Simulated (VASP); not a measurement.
# Ti2Ga (Fd-3m) in VASP: notebook, part 2 of 2

VASP 6.6.1.

**3. Single point, r2SCAN**

This run uses another cell than the first one, of 16.85 Å³/atom.

Input file POSCAR:

```
Ti2Ga
1.0
    0.0000000000      3.6975906840      3.6975906840
    3.6975906840      0.0000000000      3.6975906840
    3.6975906840      3.6975906840      0.0000000000
Ti Ga
4 2
Direct
    0.6250000000      0.6250000000      0.6250000000
    0.1250000000      0.6250000000      0.6250000000
    0.6250000000      0.6250000000      0.1250000000
    0.6250000000      0.1250000000      0.6250000000
    0.0000000000      0.0000000000      0.0000000000
    0.2500000000      0.2500000000      0.2500000000
```

Input file INCAR.step1:

```
  ALGO = Normal
  EDIFF = 1E-4
  ENCUT = 520
  GGA = PE
  ISMEAR = 0
  LASPH = True
  LCHARG = False
  LREAL = False
  LWAVE = True
  NBANDS = 46
  NELM = 80
  PREC = Accurate
  SIGMA = 0.1
```

Input file INCAR.step2:

```
  ALGO = Normal
  EDIFF = 1E-7
  ENCUT = 520
  ISIF = 2
  ISMEAR = 0
  ISTART = 1
  LASPH = True
  LCHARG = False
  LMIXTAU = True
  LREAL = False
  LWAVE = False
  METAGGA = R2SCAN
  NBANDS = 46
  NELM = 80
  PREC = Accurate
  SIGMA = 0.1
```

Input file KPOINTS:

```
k-points
0
Gamma
  10 10 10
```

Potentials or basis: VASP PAW PBE potentials, release 64 (Ti_sv, Ga_d).

Command:

```sh
$ cat potpaw_PBE.64/Ti_sv/POTCAR potpaw_PBE.64/Ga_d/POTCAR > POTCAR
$ cp INCAR.step1 INCAR
$ mpirun -np 1 vasp_std > vasp.out
$ cp INCAR.step2 INCAR
$ mpirun -np 1 vasp_std > vasp.out
```

OUTCAR:

```text
EDIFF = 1E-7
   ENCUT = 520
   ISIF = 2
   ISMEAR = 0
   ISTART = 1
   LASPH = True
   LREAL = False
   METAGGA = R2SCAN
   NELM = 80
   PREC = Accurate

 ion  position               nearest neighbor table
   1  0.625  0.625  0.625-   2 2.61   3 2.61   4 2.61   3 2.61   4 2.61   2 2.61
   2  0.125  0.625  0.625-   1 2.61   3 2.61   4 2.61   1 2.61   3 2.61   4 2.61
   3  0.625  0.625  0.125-   1 2.61   1 2.61   2 2.61   4 2.61   4 2.61   2 2.61
   4  0.625  0.125  0.625-   1 2.61   3 2.61   1 2.61   2 2.61   3 2.61   2 2.61
   5  0.000  0.000  0.000-
   6  0.250  0.250  0.250-

  LATTYP: Found a face centered cubic cell.
 ALAT       =     7.3951813680

  Lattice vectors:

 A1 = (   0.0000000000,   3.6975906840,   3.6975906840)
 A2 = (   3.6975906840,   0.0000000000,   3.6975906840)
 A3 = (   3.6975906840,   3.6975906840,   0.0000000000)

Analysis of symmetry for initial positions (statically):
=====================================================================
 Subroutine PRICEL returns:
 Original cell was already a primitive cell.

 Routine SETGRP: Setting up the symmetry group for a
 face centered cubic supercell.

 Subroutine GETGRP returns: Found 48 space group operations
 (whereof 24 operations were pure point group operations)
 out of a pool of 48 trial point group operations.

The static configuration has the point symmetry T_d .
 The point group associated with its full space group is O_h .

Analysis of symmetry for dynamics (positions and initial velocities):
=====================================================================
 Subroutine PRICEL returns:
 Original cell was already a primitive cell.

 Routine SETGRP: Setting up the symmetry group for a
 face centered cubic supercell.

 Subroutine GETGRP returns: Found 48 space group operations
 (whereof 24 operations were pure point group operations)
 out of a pool of 48 trial point group operations.

The dynamic configuration has the point symmetry T_d .
 The point group associated with its full space group is O_h .

 Subroutine INISYM returns: Found 48 space group operations
 (whereof 24 operations are pure point group operations),
 and found     1 'primitive' translations

----------------------------------------------------------------------------------------

                                     Primitive cell

  volume of cell :     101.1082

  direct lattice vectors                    reciprocal lattice vectors
     0.000000000  3.697590684  3.697590684    -0.135223188  0.135223188  0.135223188
     3.697590684  0.000000000  3.697590684     0.135223188 -0.135223188  0.135223188
     3.697590684  3.697590684  0.000000000     0.135223188  0.135223188 -0.135223188

  length of vectors
     5.229182893  5.229182893  5.229182893     0.234213432  0.234213432  0.234213432

  position of ions in fractional coordinates (direct lattice)
     0.625000000  0.625000000  0.625000000
     0.125000000  0.625000000  0.625000000
     0.625000000  0.625000000  0.125000000
     0.625000000  0.125000000  0.625000000
     0.000000000  0.000000000  0.000000000
     0.250000000  0.250000000  0.250000000

  ion indices of the primitive-cell ions
   primitive index   ion index
[... 24 lines left out ...]

  Shift w.r.t. Gamma in fractional coordinates (k-lattice)
     0.000000000  0.000000000  0.000000000

 Subroutine IBZKPT returns following result:
 ===========================================

 Found     47 irreducible k-points:

 Following reciprocal coordinates:
            Coordinates               Weight
  0.000000  0.000000  0.000000      1.000000
  0.100000  0.000000  0.000000      8.000000
  0.200000  0.000000  0.000000      8.000000
  0.300000  0.000000  0.000000      8.000000
  0.400000  0.000000  0.000000      8.000000
  0.500000  0.000000  0.000000      4.000000
[... 16 lines left out ...]
  0.300000  0.300000  0.000000      6.000000
  0.400000  0.300000  0.000000     24.000000
 [... further k-points ...]
   k-points           NKPTS =     47   k-points in BZ     NKDIM =     47   number of bands    NBANDS=     46
   number of dos      NEDOS =    301   number of ions     NIONS =      6
   total plane-waves  NPLWV =  64000
   dimension x,y,z NGX =    40 NGY =   40 NGZ =   40
   dimension x,y,z NGXF=    80 NGYF=   80 NGZF=   80
   ions per type =               4   2
   NGX,Y,Z   is equivalent  to a cutoff of  12.72, 12.72, 12.72 a.u.
   NGXF,Y,Z  is equivalent  to a cutoff of  25.43, 25.43, 25.43 a.u.
 SYSTEM =  unknown system
   PREC   = accura    normal or accurate (medium, high low for compatibility)
   ISTART =      1    job   : 0-new  1-cont  2-samecut
   ICHARG =      0    charge: 1-file 2-atom 10-const
   ISPIN  =      1    spin polarized calculation?
   LNONCOLLINEAR =      F non collinear calculations
   LSORBIT =      F    spin-orbit coupling
   LASPH  =      T    aspherical Exc in radial PAW
   ENCUT  =  520.0 eV  38.22 Ry    6.18 a.u.   9.72  9.72  9.72*2*pi/ulx,y,z
   NELM   =     80;   NELMIN=  2; NELMDL=  0     # of ELM steps
   EDIFF  = 0.1E-06   stopping-criterion for ELM
   LREAL  =      F    real-space projection
   EDIFFG = 0.1E-05   stopping-criterion for IOM
   NSW    =      0    number of steps for IOM
   IBRION =     -1    ionic relax: 0-MD 1-quasi-New 2-CG
   NFREE  =      0    steps in history (QN), initial steepest desc. (CG)
   ISIF   =      2    stress and relaxation
   ISYM   =      2    0-nonsym 1-usesym 2-fastsym
   POTIM  = 0.5000    time-step for ionic-motion
   TEBEG  =    0.0;   TEEND  =   0.0 temperature during run
   PSTRESS=    0.0 pullay stress
   NELECT =      74.0000    total number of electrons
   NUPDOWN=      -1.0000    fix difference up-down
   EMIN   =  10.00;   EMAX   =-10.00  energy-range for DOS
   EFERMI =   0.00;   METHOD = LEGACY
   ISMEAR =     0;   SIGMA  =   0.10  broadening in eV -4-tet -1-fermi 0-gaus
   EFERMI_NEDOS =   21; number of points for ismear=-14 and -15
   IALGO  =     38    algorithm
   IMIX   =      4    mixing-type and parameters
     AMIX     =   0.40;   BMIX     =  1.00
     AMIX_MAG =   1.60;   BMIX_MAG =  1.00
  volume/ion in A,a.u.               =      16.85       113.72
  Fermi-wavevector in a.u.,A,eV,Ry     =   1.475332  2.787974 29.614522  2.176606
  Thomas-Fermi vector in A             =   2.589995
   LORBIT       =      0    0 simple, 1 ext, 2 COOP (PROOUT), +10 PAW based schemes
   METAGGA = R2SCAN    functional components
   LHFCALC =     F    Hartree Fock is set to
   AEXX    =    0.0000 exact exchange contribution
   IVDW    =     0    specifies the selected vdW correction
   LEPSILON=     F    determine dielectric tensor
   LRPA    =     F    only Hartree local field effects (RPA)
 non-spin polarized calculation
 Gauss-broadening in eV      SIGMA  =   0.10
  energy-cutoff  :      520.00
  volume of cell :      101.11
 maximum number of plane-waves:      2764
   NGX = 19   NGY = 19   NGZ = 19

 number of electron      74.0000026 magnetization

 Free energy of the ion-electron system (eV)
  ---------------------------------------------------
  ext. energy  EPLUGINS =         0.00000000
  ---------------------------------------------------
  free energy    TOTEN  =       -73.62165207 eV

  energy without entropy =      -73.58022034  energy(sigma->0) =      -73.60093620

 E-fermi :   7.8326     XC(G=0): -12.5924

 val. band max:        7.8281051902   @ k =   0.4000   0.2000   0.1000
 cond. band min:       7.8344521213   @ k =  -0.3000   0.3000   0.0000
 fundamental gap:      0.0063469311
 Fermi energy:         7.8326272489

 k-point     1 :       0.0000    0.0000    0.0000
  band No.  band energies     occupation
      1     -51.0519      2.00000
      2     -50.7673      2.00000
      3     -50.7673      2.00000
      4     -50.7673      2.00000
      5     -27.0977      2.00000
      6     -26.5293      2.00000
[... 1165 lines left out ...]
     45      10.0189      0.00000
     46      10.8496      0.00000

 [... further k-points ...]
[... 5 lines left out ...]
  --------------------------------------------------------------------------------------
  -------------------------------------------------------------------------------------
  Total        0.2305002      0.2305002      0.2305002     -0.0000000     -0.0000000      0.0000000
  in kB        3.6525432      3.6525432      3.6525432     -0.0000000     -0.0000000      0.0000000
  external PRESSURE =       3.6525432 kB  Pullay stress =       0.0000000 kB

 VOLUME and BASIS-vectors are now :
 -----------------------------------------------------------------------------
  energy-cutoff  :      520.00
  volume of cell :      101.11
      direct lattice vectors                 reciprocal lattice vectors
     0.000000000  3.697590684  3.697590684    -0.135223188  0.135223188  0.135223188
     3.697590684  0.000000000  3.697590684     0.135223188 -0.135223188  0.135223188
     3.697590684  3.697590684  0.000000000     0.135223188  0.135223188 -0.135223188

 POSITION                                       TOTAL-FORCE (eV/Angst)
 -----------------------------------------------------------------------------------
      4.62199      4.62199      4.62199        -0.000000      0.000000     -0.000000
      4.62199      2.77319      2.77319        -0.000000      0.000000     -0.000000
      2.77319      2.77319      4.62199        -0.000000      0.000000     -0.000000
      2.77319      4.62199      2.77319        -0.000000      0.000000     -0.000000
      0.00000      0.00000      0.00000        -0.000000     -0.000000     -0.000000
      1.84880      1.84880      1.84880         0.000000      0.000000      0.000000
 -----------------------------------------------------------------------------------
    total drift:                                0.000000      0.000000      0.000000

  FREE ENERGIE OF THE ION-ELECTRON SYSTEM (eV)
  ---------------------------------------------------
  free  energy   TOTEN  =       -73.6216520686 eV

  energy  without entropy=      -73.5802203414  energy(sigma->0) =      -73.60093620
```

It took 13 min on 1 thread of Intel Xeon Platinum 8488C (Sapphire Rapids), shared host; peak memory 0.37 GiB.

Results:

```yaml
Free_energy: -73.6217 eV
Pressure: 0.4 GPa
Band_gap_on_the_k_mesh: zero (bands 37 and 38 overlap by 0.36 eV)
```

Caveat: the PAW data sets were made with another functional, which shifts forces and pressure a little.

The gap in the log of VASP goes by the Fermi energy; the results here count the filled bands.